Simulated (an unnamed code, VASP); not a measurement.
# Cross-check of H146C36O37 between VASP and the unnamed code

One calculation is typed for both programs; each brings its own data sets. How far apart do they land? The cell is taken from a series of runs on this material, whose earlier steps may have relaxed, scaled, displaced or heated it; both programs get it as it stands.

Main program and level: unnamed code; plane waves, with VASP 6.6.1 beside it; LDA.

## 1. The starting structure

The cell holds 219 atoms: 36 C, 37 O and 146 H. Its edges and angles: a = 13.246 Å, b = 13.246 Å, c = 13.246 Å, α = 90.0°, β = 90.0°, γ = 90.0°.

## 2. VASP: single point, LDA

With cell and atoms fixed, the geometry can't cause a difference; cores, projectors, grids and the points listed under the comparison can.

Lines of VASP's logs that name or quote its potential files are left out.

File INCAR:

```
SYSTEM = H146C36O37
PREC = Accurate
ENCUT = 600
EDIFF = 1E-06
NELM = 120
ISMEAR = 0
SIGMA = 0.05
LREAL = Auto
ALGO = Normal
GGA = PW92
NBANDS = 409
LORBIT = 11
LWAVE = .FALSE.
LCHARG = .FALSE.
ISIF = 2
LASPH = .TRUE.
GGA_COMPAT = .FALSE.
EFERMI = MIDGAP
```

File POSCAR:

```
H146C36O37
1.0
   13.2462200000      0.0000000000      0.0000000000
    0.0000000000     13.2462200000      0.0000000000
    0.0000000000      0.0000000000     13.2462200000
C O H
36 37 146
Direct
    0.0885900000      0.6234200000      0.9549600000
    0.0365200000      0.5200800000      0.9466800000
    0.0148000000      0.3737900000      0.0534000000
    0.9072800000      0.3757700000      0.0898000000
    0.2539300000      0.3641900000      0.1689900000
    0.3089000000      0.2643400000      0.1537400000
    0.4627100000      0.2040900000      0.0804100000
    0.5689600000      0.2336500000      0.0506800000
    0.0635800000      0.3973600000      0.6548800000
    0.1415400000      0.4806600000      0.6650700000
    0.0654300000      0.6244900000      0.6103100000
    0.0688100000      0.7049200000      0.5370400000
    0.3533300000      0.2926100000      0.4753100000
    0.3661800000      0.1929400000      0.5320300000
    0.3439400000      0.0149000000      0.5166500000
    0.3277800000      0.9351200000      0.4342900000
    0.4881500000      0.8972900000      0.0047500000
    0.4281200000      0.9108700000      0.1026000000
    0.2739500000      0.9762500000      0.1562200000
    0.1685500000      0.0042500000      0.1279600000
    0.5288900000      0.1430500000      0.7807900000
    0.6279700000      0.2062000000      0.7549700000
    0.8053100000      0.2008500000      0.7698000000
    0.8829200000      0.1878200000      0.8508800000
    0.4259900000      0.5697200000      0.9330800000
    0.5308500000      0.5426200000      0.9750400000
    0.6962500000      0.5009700000      0.9199400000
    0.7570100000      0.4779900000      0.8283600000
    0.1349300000      0.8589100000      0.7800600000
    0.2189900000      0.9350300000      0.8026600000
[... 183 atom lines left out ...]
    0.5668200000      0.8008300000      0.5045000000
    0.6831800000      0.7881500000      0.5431900000
    0.0667400000      0.2383700000      0.3770400000
    0.9598100000      0.2675100000      0.3230500000
    0.1353100000      0.4809100000      0.4637300000
    0.0953800000      0.4117200000      0.3698400000
```

File KPOINTS:

```
Automatic mesh
0
Gamma
1 1 1
0 0 0
```

The projector-augmented-wave data sets are C, O and H (LDA family, release 64).

On the command line:

```sh
> export OMP_NUM_THREADS=3
> mpirun -np 1 vasp_gam
```

Numbers of over 12 decimals in the logs are rounded to 6 here.

Output:

```text
[banner, memory and clock lines left out]
running    1 mpi-ranks, on    1 nodes
[...]
Offloading initialized ...    1 GPUs detected
[...]
|                                                                             |
|               ----> ADVICE to this user running VASP <----                  |
|                                                                             |
|     You enforced a specific xc type in the INCAR file but a different       |
|     [... a line on the potential file left out ...]
|     I HOPE YOU KNOW WHAT YOU ARE DOING!                                     |
|                                                                             |

 LDA part: xc-table for (Slater(with rela. corr.)+PW92), standard interpolation
 POSCAR, INCAR and KPOINTS ok, starting setup
[...]
entering main loop
       N       E                     dE             d eps       ncg     rms          rms(c)
DAV:   1     0.390800541838E+04    0.39080E+04   -0.27794E+05   834   0.127E+03
DAV:   2    -0.799879481839E+03   -0.47079E+04   -0.44521E+04  1027   0.286E+02
DAV:   3    -0.130751151521E+04   -0.50763E+03   -0.50335E+03  1036   0.961E+01
DAV:   4    -0.131909640662E+04   -0.11585E+02   -0.11543E+02  1044   0.163E+01
[...]
DAV:  18    -0.119083904855E+04   -0.40662E-05   -0.12100E-05   988   0.942E-03    0.464E-03
DAV:  19    -0.119083905043E+04   -0.18842E-05   -0.74405E-06   988   0.610E-03    0.340E-03
DAV:  20    -0.119083905121E+04   -0.78194E-06   -0.19195E-06   796   0.375E-03
   1 F= -.11908391E+04 E0= -.11908391E+04  d E =0.000000E+00
```

Parts of OUTCAR (step 2):

```text
  FREE ENERGIE OF THE ION-ELECTRON SYSTEM (eV)
  ---------------------------------------------------
  free  energy   TOTEN  =     -1190.8390512127 eV

  energy  without entropy=    -1190.8390512127  energy(sigma->0) =    -1190.83905121
```

The run ends at a pressure of -1.18 GPa, with forces up to 3.6 eV/Å.

## 3. The unnamed code: single point, LDA

The unnamed code runs on its default PAW (the set named soft_2) files.

The same cell, functional (in two slightly different forms), mesh and smearing now go to the unnamed code, which takes its cutoff from its data sets.

File input.yaml:

```yaml
crystal:
  lattice:
    - [13.24622, 0.0, 0.0]
    - [0.0, 13.24622, 0.0]
    - [0.0, 0.0, 13.24622]
  atoms:
    - { symbol: C, position: [0.08859, 0.62342, 0.95496] }
    - { symbol: C, position: [0.03652, 0.52008, 0.94668] }
    - { symbol: O, position: [0.05144, 0.47231, 0.04202] }
    - { symbol: C, position: [0.0148, 0.37379, 0.0534] }
    - { symbol: C, position: [0.90728, 0.37577, 0.0898] }
    - { symbol: H, position: [0.17164, 0.61154, 0.94005] }
    - { symbol: H, position: [0.07385, 0.6698, 0.0277] }
    - { symbol: H, position: [0.06499, 0.66472, 0.88492] }
    - { symbol: H, position: [0.95976, 0.5304, 0.92005] }
    - { symbol: H, position: [0.07499, 0.47091, 0.88623] }
    - { symbol: H, position: [0.0254, 0.33196, 0.97738] }
    - { symbol: H, position: [0.06247, 0.33524, 0.11294] }
    - { symbol: H, position: [0.85605, 0.40696, 0.03411] }
    - { symbol: H, position: [0.8806, 0.30044, 0.11126] }
    - { symbol: H, position: [0.90153, 0.42052, 0.15421] }
    - { symbol: C, position: [0.25393, 0.36419, 0.16899] }
    - { symbol: C, position: [0.3089, 0.26434, 0.15374] }
    - { symbol: O, position: [0.41623, 0.28254, 0.14153] }
    - { symbol: C, position: [0.46271, 0.20409, 0.08041] }
    - { symbol: C, position: [0.56896, 0.23365, 0.05068] }
    - { symbol: H, position: [0.29171, 0.41527, 0.22086] }
    - { symbol: H, position: [0.18069, 0.34392, 0.19462] }
    - { symbol: H, position: [0.24536, 0.39715, 0.09171] }
    - { symbol: H, position: [0.29553, 0.22294, 0.22162] }
    - { symbol: H, position: [0.27494, 0.22558, 0.08691] }
    - { symbol: H, position: [0.45975, 0.13458, 0.1247] }
    - { symbol: H, position: [0.42424, 0.19831, 0.0069] }
    - { symbol: H, position: [0.60186, 0.2725, 0.11389] }
    - { symbol: H, position: [0.61315, 0.16661, 0.0288] }
    - { symbol: H, position: [0.5759, 0.28673, 0.98666] }
[... 183 atom lines left out ...]
    - { symbol: O, position: [0.02731, 0.2938, 0.3443] }
    - { symbol: H, position: [0.06674, 0.23837, 0.37704] }
    - { symbol: H, position: [0.95981, 0.26751, 0.32305] }
    - { symbol: O, position: [0.13425, 0.47366, 0.38859] }
    - { symbol: H, position: [0.13531, 0.48091, 0.46373] }
    - { symbol: H, position: [0.09538, 0.41172, 0.36984] }
kpoints:
  mp_grid: { grid: [1, 1, 1] }
hamiltonian:
  xc: lda
scf:
  occupations: { method: gaussian, width: 0.05 }
output:
  forces: true
  stress: true
  populations: true
  dos:
    method: { smearing: { sigma: 0.15 } }
    de: 0.1
    projected: { site_lists: { C: [C], H: [H], O: [O] } }
  eigenvalues: true
  write_density: true
  write_potential: true
  volumetric_format: npy
```

On the command line:

```sh
> dft run input.yaml --threads 8 --pin off --max-ram 15872MiB --backend cpu --events-out ev --progress --plain --runs-dir out
```

Output:

```text
Engine: dft, x86_64-unknown-linux-gnu
Pseudopotentials: kind: paw
Pseudopotential: C, paw, valence charge 4, recommended cutoff 420 eV (normal), C.paw
Pseudopotential: O, paw, valence charge 6, recommended cutoff 420 eV (normal), O.paw
Pseudopotential: H, paw, valence charge 1, recommended cutoff 420 eV (normal), H.paw
Functional definition: SPW92
  exchange = slater_x
  correlation = pw_c
Crystal: 219 atoms, lattice volume = 2324.213 Å³
Basis set: ecut = 420 eV, 45385 PW (Γ)
Bands: 475, of which v1, the nominal top of the filled ones, is band 256 counted from 1 (255 counted from 0)
Symmetry: 1 space group operations
Space group: P1 (ITA 1), of the structure as read, at distance tolerance 1.3e-4 Å
k-points: 1
Non-local potential: C, projectors of the file, l = 0: 2, l = 1: 2, l = 2: 1
Non-local potential: O, projectors of the file, l = 0: 2, l = 1: 2, l = 2: 1
Non-local potential: H, projectors of the file, l = 0: 2, l = 1: 1
PAW form: soft (Blöchl's): semilocal exchange-correlation on the pseudo side does not see the compensation charge
PAW frozen core: C, regenerated for the run's functional, and the local potential with it (the file was generated under x = pbe(κ = 0.804, μ = 0.219515), c = pbe(β = 0.066725))
PAW frozen core: O, regenerated for the run's functional, and the local potential with it (the file was generated under x = pbe(κ = 0.804, μ = 0.219515), c = pbe(β = 0.066725))
PAW one-centre angular grid: C, 110 points (default); XC on 64 Gauss nodes
PAW one-centre angular grid: O, 110 points (default); XC on 64 Gauss nodes
PAW one-centre angular grid: H, 110 points (default); XC on 64 Gauss nodes
Initial density: superposition of atomic densities (neutral atoms: chi_scale 0, normalization atom), corrected by the library's trained network
Initial wavefunctions: pseudopotential atomic-orbital guess
Functional: x = slater, c = lda
SCF iter   1: F=—  HF=-31584.932171 eV  |F-HF|=—  |Δ(HF+E_count)|=         —  Δρ=8.79e-3  dr2=1.29e0  ethr=1.77e-3  ⟨swp⟩=6.0  Hψ=2214  notcnv=0  defer=81
preconditioner: auto → Resta (q_TF=auto, 2.120 Å⁻¹)  ε∞=2.2  [insulator: Δε(μ)=4.119 eV  Ē_g=16.131 eV  σ=0.050 eV  W_gap=1.00  n_scr=364 (ndim 8)  ℏωp=17.4 eV  f_vac=0.285  D(μ)=0.00/eV (n_scr^D=0)  ε∞_Penn≈2.2]
SCF iter   2: F=—  HF=-31584.581408 eV  |F-HF|=—  |Δ(HF+E_count)|=   3.51e-1  Δρ=3.74e-3  dr2=2.13e-1  ethr=2.53e-4  ⟨swp⟩=3.0  Hψ=810  notcnv=0  defer=212
SCF iter   3: F=—  HF=-31584.536534 eV  |F-HF|=—  |Δ(HF+E_count)|=   4.49e-2  Δρ=1.59e-3  dr2=5.27e-2  ethr=4.17e-5  ⟨swp⟩=2.0  Hψ=526  notcnv=0  defer=212
SCF iter   4: F=—  HF=-31584.528920 eV  |F-HF|=—  |Δ(HF+E_count)|=   7.61e-3  Δρ=3.84e-4  dr2=4.12e-3  ethr=1.03e-5  ⟨swp⟩=2.0  Hψ=519  notcnv=0  defer=212
SCF iter   5: F=—  HF=-31584.530196 eV  |F-HF|=—  |Δ(HF+E_count)|=   1.28e-3  Δρ=1.65e-4  dr2=8.03e-4  ethr=8.05e-7  ⟨swp⟩=2.0  Hψ=519  notcnv=0  defer=212
SCF iter   6: F=—  HF=-31584.530742 eV  |F-HF|=—  |Δ(HF+E_count)|=   5.45e-4  Δρ=9.73e-5  dr2=1.99e-4  ethr=1.57e-7  ⟨swp⟩=2.0  Hψ=519  notcnv=0  defer=212
SCF iter   7: F=—  HF=-31584.530814 eV  |F-HF|=—  |Δ(HF+E_count)|=   7.24e-5  Δρ=1.83e-5  dr2=1.10e-5  ethr=3.89e-8  ⟨swp⟩=2.0  Hψ=797  notcnv=0  defer=212
SCF iter   8: F=—  HF=-31584.531167 eV  |F-HF|=—  |Δ(HF+E_count)|=   3.54e-4  Δρ=1.13e-5  dr2=2.67e-6  ethr=2.14e-9  ⟨swp⟩=2.0  Hψ=518  notcnv=0  defer=212
SCF iter   9: F=—  HF=-31584.531169 eV  |F-HF|=—  |Δ(HF+E_count)|=   1.10e-6  Δρ=4.07e-6  dr2=3.81e-7  ethr=5.22e-10  ⟨swp⟩=2.0  Hψ=518  notcnv=0  defer=212
SCF iter  10: F=-31584.531169 eV  HF=-31584.531169 eV  |F-HF|=7.00e-8  |Δ(HF+E_count)|=   4.13e-7  Δρ=1.12e-6  dr2=4.34e-8  ethr=1.95e-11  ⟨swp⟩=20.0  Hψ=4076  notcnv=0
SCF 1 converged in 10 iterations: F = -31584.531169 eV  dr2 = 4.34e-8
  greatest PAW one-centre occupation: 0.859 electrons in one spin orbital (limit 2), on the O atom at site 183 (counted from 0), in its partial waves of l = 0
[...]
--- Löwdin populations: 219 sites ---
  site symbol       q [e]
     0      C      4.4617
     1      C      4.0584
     2      O      6.3158
     3      C      4.0482
     4      C      4.5080
     5      H      0.8104
     6      H      0.8017
     7      H      0.8087
     8      H      0.8237
     9      H      0.8580
    10      H      0.8592
    11      H      0.8187
    12      H      0.8145
    13      H      0.7996
    14      H      0.7902
    15      C      4.4849
    16      C      4.0760
    17      O      6.3360
    18      C      4.0646
    19      C      4.4825
    20      H      0.7980
    21      H      0.8009
    22      H      0.8087
    23      H      0.8072
[...]
211      H      0.6231
   212      H      0.6237
   213      O      6.7258
   214      H      0.6011
   215      H      0.6112
   216      O      6.6925
   217      H      0.6148
   218      H      0.6098
  spilling = 0.011669 (of n_electrons = 512.000000)
```

Run time: 46 s. Hardware: 8 threads of AMD EPYC 7R43 (Zen 3), shared host; peak memory 3 GiB.

## 4. Comparison

Known differences besides the potentials themselves: the two LDA forms differ slightly; the cutoff is 420 eV in the unnamed code and 600 eV in VASP (PREC = Accurate, projectors in real space); VASP's log shows a relativistic correction to its local exchange, the unnamed code's none. Total energies have different zeros and are not compared.

The two programs side by side:

```
              quantity  unnamed  VASP  difference
        pressure (GPa)   -1.22  -1.18       -0.04
gap on the k mesh (eV)   4.038  4.035      +0.003
```

Forces on 10 of the 219 atoms, those with the largest forces and the largest differences (eV/Å; atoms numbered as in POSCAR):

```
atom         unnamed x, y, z            VASP x, y, z
 C14    1.581, 0.795, -2.015    1.613, 0.917, -1.930
 C18   -0.634, 1.113, -2.572   -0.514, 1.049, -2.554
 C19  -1.419, -2.242, -0.504  -1.529, -2.190, -0.364
 C21    0.305, 3.038, -1.942    0.310, 3.034, -1.936
 C22   -1.877, -2.291, 1.169   -2.029, -2.219, 1.124
 C33     0.074, 2.038, 1.849     0.079, 2.027, 1.832
 C35   -0.745, 2.682, -0.029    -0.830, 2.651, 0.106
 O39    -1.213, 0.804, 0.539    -1.110, 0.826, 0.378
 O44     2.079, 0.288, 0.480     1.905, 0.362, 0.417
 O45    0.136, -0.183, 0.614     0.163, 0.010, 0.587
```

The forces differ by 56 meV/Å r.m.s., which is 8.1 % of the r.m.s. force of 0.694 eV/Å (both taken over all components). A gap on the mesh is an upper bound, since the band edges may lie between its points.

## 5. Summary of results

```json
{
  "r.m.s. force difference (single point, LDA)": "8.1 % of the r.m.s. force"
}
```

**Reading.** The r.m.s. force difference is 8.1 % of the r.m.s. force (single point, LDA), beyond the 3 % picked in this series as the mark of a large difference. What causes the difference of the single point, LDA pair stays open here. How closely two codes agree says nothing of how well the functional describes the real material.

[Lines on the potential files, build, host, timing and source positions are cut from VASP's logs without a mark.]

[Logs are printed without paths, hosts, clocks, repeated set-up lines and the standing remarks that a program may print on its own settings, such as how far it seeks lower states.]

[Hosts, paths, dates, database ids (printed as entryN), source tags and the programs' standing remarks are cut or masked in the printed files.]

[VASP runs that did not converge can be left out without a line of their own.]
